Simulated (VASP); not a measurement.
VASP runs on WSe$_{2}$ share one base input (PBE GGA, plane waves, VASP's PBE PAW potentials (set 64)) and change the settings named in each case.

**POSCAR**
```
WSe2
3.2744470
  1.0000000000   0.0000000000   0.0000000000
 -0.4999998473   0.8660256220   0.0000000000
  0.0000000000   0.0000000000   6.7776329866
W Se
2 4
Cartesian
  0.5000005509   0.2886749187   4.4376348651
 -0.0000003982   0.5773507034   2.3399981215
 -0.0000003982   0.5773507034   4.9452592429
  0.5000005509   0.2886749187   1.8323737437
  0.5000005509   0.2886749187   2.8476224993
 -0.0000003982   0.5773507034   3.9300104873
```

**INCAR**
```
# general
SYSTEM  = WSe2
PREC    = Accurate
ENCUT   = 300
LREAL   = .FALSE.   # projection in real space or not
LASPH   = .TRUE.   # aspherical one-centre terms

# electronic loop
EDIFF   = 1E-6   # SCF stop (eV)
NELM    = 100   # most electronic steps
ALGO    = Normal   # blocked Davidson
LMAXMIX = 6

# smearing
ISMEAR  = 1   # Methfessel-Paxton
SIGMA   = 0.2   # width (eV)

# functional
GGA     = PE   # PBE

# ions
ISIF    = 2   # forces and stress, cell fixed

# output
LWAVE   = .FALSE.
LCHARG  = .FALSE.

# other
LDIPOL  = .TRUE.
IDIPOL  = 3
DIPOL   = 0.5 0.5 0.5
```

**KPOINTS**
```
Automatic mesh
0
Gamma
9 9 1
0 0 0
```

POTCAR, in this order: W_sv Se (PBE.64 set). Program: vasp_std.

```tsv
change	E(σ→0) (eV/atom)	largest force (eV/Å)	−TS (eV)
base run	-7.1921	0.647	0.0020
NBANDS = 42	-7.1921	0.647	0.0020
SIGMA = 0.8	-7.1907	0.631	0.1855
LDAU = .TRUE., LDAUJ = 0 0, LDAUL = 2 -1, LDAUTYPE = 2, LDAUU = 5.0 0	-5.3277	1.101	0.0014
GGA_COMPAT = .FALSE., LNONCOLLINEAR = .TRUE., LSORBIT = .TRUE., MAGMOM = 0.0 0.0 0.0 0.0 0.0 0.0 0.0 0.0 0.0 0.0 0.0 0.0 0.0 0.0 0.0 0.0 0.0 0.0, program vasp_ncl	-7.4632	0.675	0.0004
DIPOL removed, IDIPOL removed, LDIPOL removed	-7.1921	0.647	0.0020
KPOINTS 1×1×1 Γ-centred mesh	-3.9785	2.379	0.0116
```
 Energies of different potentials or functionals have different zeros.  The cell holds a wide vacuum, so values per volume refer to the whole cell. Unless said otherwise, spin-orbit coupling is left out, though it shifts the bands of the heavy elements here.

Left out are runs that ran out of time, are held back, or changed the cell or the kind of run, fixed moments of cells without a moment, rows past the twelfth, gaps on odd meshes, pressures of charged cells and columns that move by less than the noise.

The cell is a bilayer of 2H-WSe$_{2}$ (trigonal-prismatic W) with vacuum, and its atoms were not relaxed in these runs.
